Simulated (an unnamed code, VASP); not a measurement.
# Cross-check of TiO2 (amorphous TiO2.00) between VASP and the unnamed code, part 2 of 2

One calculation is typed for both programs; each brings its own data sets. How far apart do they land? Of the first pair: The structure shown is the start of the unnamed-code relaxation below; VASP solves that cell, so the two are compared at the walk's first step.

VASP 6.6.1 and the unnamed code.

So far: Starting point; the unnamed code: relaxation, PBE.

## Step 3: VASP: single point, PBE, start cell, pair 1

Level of this step: PBE, no spin polarisation; plane waves and PAW (Ti_sv, O) (VASP).

The same cell, functional, mesh and smearing now go to VASP, with its own data sets.

Lines of VASP's logs that name or quote its potential files are left out.

INCAR

```
SYSTEM = TiO2
PREC = Accurate
ENCUT = 520
EDIFF = 1E-06
NELM = 120
ISMEAR = -1
SIGMA = 0.1
LREAL = Auto
ALGO = Normal
GGA = PE
NBANDS = 344
LASPH = .TRUE.
LORBIT = 11
LWAVE = .FALSE.
LCHARG = .FALSE.
ISIF = 2
GGA_COMPAT = .FALSE.
EFERMI = MIDGAP
NCORE = 2
```

POSCAR

```
TiO2
1.0
    9.6426400000      0.0000000000      0.0000000000
    0.0000000000      9.6426400000      0.0000000000
    0.0000000000      0.0000000000      9.6426400000
Ti O
24 48
Direct
    0.9344640057      0.1680763774      0.3800411506
    0.8070403956      0.9734263646      0.0602946911
    0.1030215792      0.9909734264      0.1726809256
    0.5088751628      0.8247948695      0.5141641708
    0.7943778882      0.0183248571      0.6643512565
    0.5314208557      0.1958695959      0.5757551874
    0.6603482034      0.3905050899      0.3062024508
    0.1670393170      0.2480752159      0.6291949093
    0.5271689081      0.9583371359      0.8288497756
    0.5976371616      0.3271407001      0.8567363295
    0.8848095542      0.3177449329      0.7355661935
    0.8725100180      0.6859117420      0.7159035285
    0.2374349763      0.0072905345      0.4551139522
    0.8608845710      0.6121560071      0.1051371823
    0.2465714784      0.7126679001      0.6892718177
    0.6191561647      0.5436374271      0.6302319697
    0.3427899413      0.1707623638      0.9768175520
    0.5418536832      0.8900467092      0.2184049182
    0.0749690956      0.9931201414      0.8065322360
    0.5015224047      0.5288385753      0.0581790879
    0.0684459857      0.6960230808      0.3958666921
    0.1597902649      0.4732313972      0.9298698282
    0.3596525433      0.4990023479      0.4150004563
    0.3281051662      0.7820679814      0.9896667303
    0.4627259755      0.4587125517      0.2553346386
    0.9262815992      0.1217508898      0.7719047896
    0.5722188114      0.5222428712      0.8746774742
    0.3451233272      0.1423987622      0.5561340048
    0.9158695129      0.0587494711      0.2090402628
    0.2252184049      0.6030195050      0.3438270017
    0.1991259655      0.8281238333      0.1101980371
    0.2545049903      0.5476508508      0.7634631180
    0.4269162802      0.9664469481      0.9966357761
    0.4973741631      0.3157848888      0.0215915973
    0.6481627438      0.0304480931      0.1557561000
    0.3076543353      0.8386188845      0.5429944497
    0.8674906457      0.6595496669      0.8921208300
    0.2172641517      0.1249450358      0.8277712328
    0.1222694200      0.0409742560      0.6062966159
    0.9308239237      0.6363298848      0.2866434918
    0.4169501298      0.9530896103      0.3475189367
    0.1042141986      0.8772079016      0.3511901305
    0.9227867057      0.8768138186      0.7111849037
    0.7003165108      0.5090410925      0.1380016261
    0.5816353198      0.9849584761      0.6174139032
    0.7105315557      0.9658350825      0.8744908033
    0.7191806393      0.2105543710      0.6612919284
    0.6630860428      0.5055047166      0.4490990019
    0.9946653614      0.2748313740      0.5472049148
    0.5181879651      0.3742025006      0.6641956974
    0.0584902060      0.6743485187      0.5917777704
    0.2341267537      0.3270369940      0.0030904400
    0.4281296408      0.7956949549      0.7898563049
    0.0038267528      0.9797731742      0.9895733948
    0.0722934798      0.3593517958      0.7775671393
    0.5693461542      0.2421328599      0.4020579426
    0.7820576108      0.3220072511      0.8992454349
    0.6187931936      0.7954045780      0.3671090075
    0.4441107415      0.6268407822      0.5473293621
    0.8109501132      0.4919607079      0.6714862320
    0.8322305925      0.3099773506      0.3081521243
    0.7949482714      0.7998328259      0.1123136402
    0.2466440726      0.0978362772      0.1221449727
    0.1738735450      0.8154924378      0.8342632308
    0.0186567164      0.5188102014      0.0446765616
    0.6857147005      0.7285556653      0.6470427186
    0.4979963993      0.7321750060      0.1022956369
    0.8422174840      0.0364319315      0.4848049912
    0.1279110285      0.1325466885      0.3457455635
    0.2571080119      0.3788796429      0.5164145919
    0.3172678851      0.5827968274      0.0122269420
    0.4881443256      0.1533086375      0.8150568724
```

KPOINTS

```
Automatic mesh
0
Gamma
1 1 1
0 0 0
```

PAW data sets: Ti_sv and O (PBE family, release 64).

Run with:

```bash
$ mpirun -np 8 vasp_gam
```

Numbers of over 12 decimals in the logs are rounded to 6 here.

What it wrote:

```text
[banner, memory and clock lines left out]
running    8 mpi-ranks, on    1 nodes
[...]
LDA part: xc-table for (Slater+PW92), standard interpolation
 POSCAR, INCAR and KPOINTS ok, starting setup
[...]
entering main loop
       N       E                     dE             d eps       ncg     rms          rms(c)
DAV:   1     0.116861511476E+05    0.11686E+05   -0.31436E+05   688   0.211E+03
DAV:   2     0.220243482326E+04   -0.94837E+04   -0.91194E+04   688   0.667E+02
DAV:   3    -0.476062760266E+03   -0.26785E+04   -0.25282E+04   856   0.293E+02
DAV:   4    -0.812043912745E+03   -0.33598E+03   -0.33475E+03   944   0.114E+02
[...]
DAV:  19    -0.634476761604E+03   -0.12933E-04   -0.31173E-05   936   0.135E-02    0.100E-02
DAV:  20    -0.634476763389E+03   -0.17850E-05   -0.70146E-06   792   0.872E-03    0.499E-03
DAV:  21    -0.634476763510E+03   -0.12167E-06   -0.43050E-06   640   0.528E-03
   1 F= -.63447676E+03 E0= -.63447672E+03  d E =-.869596E-04
```

Parts of OUTCAR (step 3):

```text
 POSITION                                       TOTAL-FORCE (eV/Angst)
 -----------------------------------------------------------------------------------
      9.01070      1.62070      3.66460        -0.073119     -0.339072     -0.142880
      7.78200      9.38640      0.58140         0.116272      0.020916      0.092898
      0.99340      9.55560      1.66510         0.011899      0.034805     -0.022269
      4.90690      7.95320      4.95790        -0.300097      0.214885     -0.161031
      7.65990      0.17670      6.40610        -0.131746     -0.216955     -0.055901
      5.12430      1.88870      5.55180         0.103498     -0.075254     -0.072569
      6.36750      3.76550      2.95260         0.159240     -0.150609      0.160185
      1.61070      2.39210      6.06710        -0.188438      0.241293     -0.038499
      5.08330      9.24090      7.99230        -0.017298      0.139979     -0.033445
      5.76280      3.15450      8.26120         0.246194     -0.269373     -0.184996
      8.53190      3.06390      7.09280         0.048330     -0.166275      0.098190
      8.41330      6.61400      6.90320         0.076129      0.191002      0.120162
      2.28950      0.07030      4.38850         0.216499     -0.092727      0.267099
      8.30120      5.90280      1.01380         0.385273      0.015336     -0.381400
[...]
-----------------------------------------------------------------------------------
    total drift:                                0.006269     -0.060344     -0.000229

  FREE ENERGIE OF THE ION-ELECTRON SYSTEM (eV)
  ---------------------------------------------------
  free  energy   TOTEN  =      -634.4767635104 eV

  energy  without entropy=     -634.4766765507  energy(sigma->0) =     -634.47672003

[... 1 further part left out ...]
```

This run has no spin polarisation, so a moment on Ti, if there is one, isn't seen.

## Step 4: Comparison

Known differences besides the potentials themselves: the cutoff is 420 eV in the unnamed code and 520 eV in VASP (PREC = Accurate, projectors in real space). Total energies have different zeros and are not compared.

Forces on 10 of the 72 atoms, those with the largest forces and the largest differences (eV/Å; atoms numbered as in POSCAR):

| atom | unnamed code x, y, z | VASP x, y, z |
| --- | --- | --- |
| Ti4 | -0.268, 0.205, -0.256 | -0.300, 0.215, -0.161 |
| Ti10 | 0.275, -0.225, -0.119 | 0.246, -0.269, -0.185 |
| Ti12 | 0.040, 0.184, 0.278 | 0.076, 0.191, 0.120 |
| Ti14 | 0.400, 0.011, -0.352 | 0.385, 0.015, -0.381 |
| Ti16 | 0.326, 0.132, -0.239 | 0.294, 0.132, -0.165 |
| Ti17 | -0.562, 0.330, 0.027 | -0.472, 0.323, 0.006 |
| Ti19 | -0.337, -0.224, 0.067 | -0.333, -0.265, 0.048 |
| Ti23 | -0.497, -0.093, -0.072 | -0.437, -0.118, -0.066 |
| O37 | 0.020, 0.095, -0.294 | 0.015, 0.074, -0.135 |
| O58 | 0.052, -0.084, 0.081 | 0.163, -0.141, 0.035 |

The forces differ by 42 meV/Å r.m.s., which is 32.2 % of the r.m.s. force of 0.131 eV/Å (both taken over all components).

## Step 5: unnamed code: relaxation, PBE

This run makes the geometry at which the two programs are then compared. The cell compared in this pair holds 971.05 Å³, against 896.58 Å³ for the pair before.

The structure compared here is the end of the unnamed-code relaxation.

This is the run of step 2 again, met here at its other cell.

## Step 6: VASP: single point, PBE, relaxed cell, pair 2

The same cell, functional, mesh and smearing now go to VASP, with its own data sets.

Changes to INCAR since step 3:

```diff
@@ -2,3 +2,3 @@
 PREC = Accurate
-ENCUT = 520
+ENCUT = 600
 EDIFF = 1E-06
```

POSCAR

```
TiO2
1.0
    9.6326490000     -0.2427220000      0.0031250000
   -0.2427220000     10.0364430000      0.2324280000
    0.0031250000      0.2324280000     10.0557310000
Ti O
24 48
Direct
    0.9426200000      0.1560200000      0.3753300000
    0.8092700000      0.9537500000      0.0633200000
    0.1269800000      0.0034600000      0.2079700000
    0.5443800000      0.7869900000      0.5513000000
    0.7864400000      0.0230900000      0.6425900000
    0.4991900000      0.2329500000      0.6086800000
    0.6911800000      0.4110100000      0.3023500000
    0.1450000000      0.2704000000      0.6582000000
    0.5223400000      0.9781900000      0.8325900000
    0.5655900000      0.3550000000      0.8976200000
    0.8431600000      0.3048200000      0.7430900000
    0.8759400000      0.6808400000      0.7037700000
    0.2605500000      0.9799800000      0.4671400000
    0.8976500000      0.6017600000      0.0820200000
    0.2524400000      0.7787300000      0.7061000000
    0.6509400000      0.5049200000      0.5767000000
    0.3166200000      0.1764600000      0.9554000000
    0.5234600000      0.9025100000      0.2373800000
    0.0444000000      0.9861600000      0.8018800000
    0.4519400000      0.5803100000      0.0940800000
    0.0736300000      0.6794300000      0.3923800000
    0.1549700000      0.4871000000      0.8932700000
    0.3730700000      0.4734300000      0.4310200000
    0.2942100000      0.8117600000      0.9970000000
    0.4668700000      0.4801600000      0.2545300000
    0.9238900000      0.1301000000      0.7327300000
    0.5521500000      0.5222900000      0.9592100000
    0.3965800000      0.1029600000      0.5330700000
    0.9426300000      0.0418500000      0.2142700000
    0.2225900000      0.5630100000      0.3940500000
    0.1755100000      0.8514600000      0.1165600000
    0.2094400000      0.6067400000      0.7492900000
    0.3910800000      0.9858500000      0.9754000000
    0.4776600000      0.2533500000      0.0291300000
    0.6597200000      0.0090800000      0.1684100000
    0.3553900000      0.8157500000      0.5402000000
    0.9119000000      0.6423600000      0.8707100000
    0.1869800000      0.1336900000      0.7916800000
    0.1597000000      0.9390900000      0.6230500000
    0.9800300000      0.6359100000      0.2442000000
    0.3728400000      0.9776400000      0.2953400000
    0.1335400000      0.8508700000      0.3637600000
    0.8890000000      0.8788200000      0.7160400000
    0.7500400000      0.4959400000      0.1435100000
    0.6028300000      0.9420200000      0.6501500000
    0.6875900000      0.9773800000      0.9064600000
    0.7025100000      0.2027100000      0.6374200000
    0.7493300000      0.5319200000      0.4125300000
    0.0285700000      0.2541900000      0.5201600000
    0.5441500000      0.4004700000      0.7114600000
    0.0062800000      0.6776000000      0.5658800000
    0.2787700000      0.3577800000      0.8974600000
    0.4149600000      0.8085600000      0.8043900000
    0.9726900000      0.9990900000      0.9623800000
    0.0395600000      0.3720000000      0.7667700000
    0.5572500000      0.3554000000      0.4608000000
    0.7506000000      0.3099200000      0.8958900000
    0.6051200000      0.8276500000      0.3893300000
    0.4794900000      0.5959700000      0.5181800000
    0.8180000000      0.4760600000      0.6654500000
    0.8160100000      0.2777400000      0.3209800000
    0.8174600000      0.7816000000      0.0833700000
    0.2035700000      0.1371100000      0.0927200000
    0.1580600000      0.8399100000      0.8602100000
    0.0317200000      0.4833100000      0.0304700000
    0.6844700000      0.6838000000      0.6429200000
    0.4720700000      0.7625400000      0.1180800000
    0.8462200000      0.0294600000      0.4741500000
    0.1441800000      0.1019500000      0.3666200000
    0.3083900000      0.3443700000      0.5734800000
    0.2854000000      0.6114500000      0.0132800000
    0.4765800000      0.1591000000      0.7927200000
```

KPOINTS is that of step 3.

Run with:

```bash
$ mpirun -np 8 vasp_gam
```

What it wrote:

```text
[... set-up lines as in an earlier step ...]
 entering main loop
       N       E                     dE             d eps       ncg     rms          rms(c)
DAV:   1     0.120952544559E+05    0.12095E+05   -0.34115E+05   688   0.228E+03
DAV:   2     0.229619966124E+04   -0.97991E+04   -0.94440E+04   688   0.695E+02
DAV:   3    -0.455682783191E+03   -0.27519E+04   -0.25897E+04   856   0.303E+02
DAV:   4    -0.808232242443E+03   -0.35255E+03   -0.35112E+03   928   0.118E+02
[...]
DAV:  19    -0.637237445671E+03   -0.11092E-04   -0.24785E-05   920   0.133E-02    0.778E-03
DAV:  20    -0.637237447263E+03   -0.15917E-05   -0.71602E-06   816   0.872E-03    0.410E-03
DAV:  21    -0.637237447126E+03    0.13680E-06   -0.19225E-06   480   0.485E-03
   1 F= -.63723745E+03 E0= -.63723743E+03  d E =-.297637E-04
```

Parts of OUTCAR (step 6):

```text
 POSITION                                       TOTAL-FORCE (eV/Angst)
 -----------------------------------------------------------------------------------
      9.04323      1.42433      3.81343         0.062893      0.044372     -0.050565
      7.56412      9.39055      0.86094         0.007081      0.120587     -0.006827
      1.22296      0.05224      2.09249         0.044798     -0.033258     -0.004873
      5.05452      7.89458      5.72834        -0.009004     -0.037331      0.094335
      7.57190      0.19021      6.46954        -0.049161     -0.008657      0.058518
      4.75388      2.35830      6.17643         0.016459      0.035994      0.013458
      6.55908      4.02759      3.13804        -0.119953     -0.083029     -0.060845
      1.33316      2.83164      6.68198         0.058483     -0.026494      0.028861
      4.79669      9.88428      8.60129        -0.050897      0.002555     -0.055467
      5.36477      3.63429      9.11050         0.010048     -0.017166     -0.056396
      8.05020      3.02737      7.54580         0.058371     -0.008584     -0.053281
      8.27457      6.78418      7.23791        -0.026320      0.019398     -0.065597
      2.27338      9.88085      4.92602         0.018795      0.008411     -0.031139
      8.50094      5.84071      0.96744        -0.007332      0.042157     -0.084260
[...]
-----------------------------------------------------------------------------------
    total drift:                                0.000484     -0.010436     -0.005154

  FREE ENERGIE OF THE ION-ELECTRON SYSTEM (eV)
  ---------------------------------------------------
  free  energy   TOTEN  =      -637.2374471258 eV

  energy  without entropy=     -637.2374173620  energy(sigma->0) =     -637.23743224

[... 1 part as in an earlier step ...]
```

The run ends at a pressure of 0.40 GPa, with forces up to 0.16 eV/Å.

## Step 7: Differences

What differs besides the data sets and the points named for the pairs above, as far as they apply: the cutoff is 420 eV in the unnamed code and 600 eV in VASP (PREC = Accurate, projectors in real space). Total energies have different zeros and are not compared.

The two programs side by side:

| quantity | unnamed code | VASP | difference |
| --- | --- | --- | --- |
| pressure (GPa) | 0.01 | 0.40 | -0.39 |
| gap on the k mesh (eV) | 2.584 | 2.559 | +0.025 |

Forces on 7 of the 72 atoms, those with the largest forces and the largest differences (eV/Å; atoms numbered as in POSCAR):

| atom | unnamed code x, y, z | VASP x, y, z |
| --- | --- | --- |
| Ti2 | 0.008, -0.004, -0.011 | 0.007, 0.121, -0.007 |
| Ti7 | -0.006, 0.002, 0.000 | -0.120, -0.083, -0.061 |
| O34 | -0.007, 0.007, -0.003 | 0.003, -0.015, 0.102 |
| O37 | -0.003, 0.005, -0.002 | 0.031, -0.023, 0.126 |
| O46 | 0.004, -0.001, 0.002 | 0.097, 0.000, 0.038 |
| O48 | -0.005, 0.009, 0.008 | 0.070, 0.114, 0.045 |
| O62 | -0.001, 0.007, -0.001 | 0.000, -0.106, 0.013 |

The forces differ by 41 meV/Å r.m.s., where the r.m.s. force is 0.007 eV/Å in the unnamed code and 0.042 eV/Å in VASP: the atoms lie near their places of rest in the unnamed code, so a percentage would say little (all taken over all components). A gap on the mesh is an upper bound, since the band edges may lie between its points.

## Step 8: Results

```yaml
r_m_s_force_difference_single_point_pbe_start_cell_pair_1: 42 meV/Å
r_m_s_force_difference_single_point_pbe_relaxed_cell_pair_2: 41 meV/Å
```

In words: The r.m.s. force difference is 42 meV/Å (single point, PBE, start cell, pair 1), beyond the 12 meV/Å picked in this series as the mark of a large difference. What causes the difference of the single point, PBE, start cell, pair 1 pair stays open here. What causes the difference of the single point, PBE, relaxed cell, pair 2 pair stays open here. Such differences can come from data sets, numerical settings and the points named under the comparisons, not from the functional's error against experiment.

[Lines on the potential files, build, host, timing and source positions are cut from VASP's logs without a mark.]

[Logs are printed without paths, hosts, clocks, repeated set-up lines and the standing remarks that a program may print on its own settings, such as how far it seeks lower states.]

[Hosts, paths, dates, database ids (printed as entryN), source tags and the programs' standing remarks are cut or masked in the printed files.]

[VASP runs that did not converge can be left out without a line of their own.]
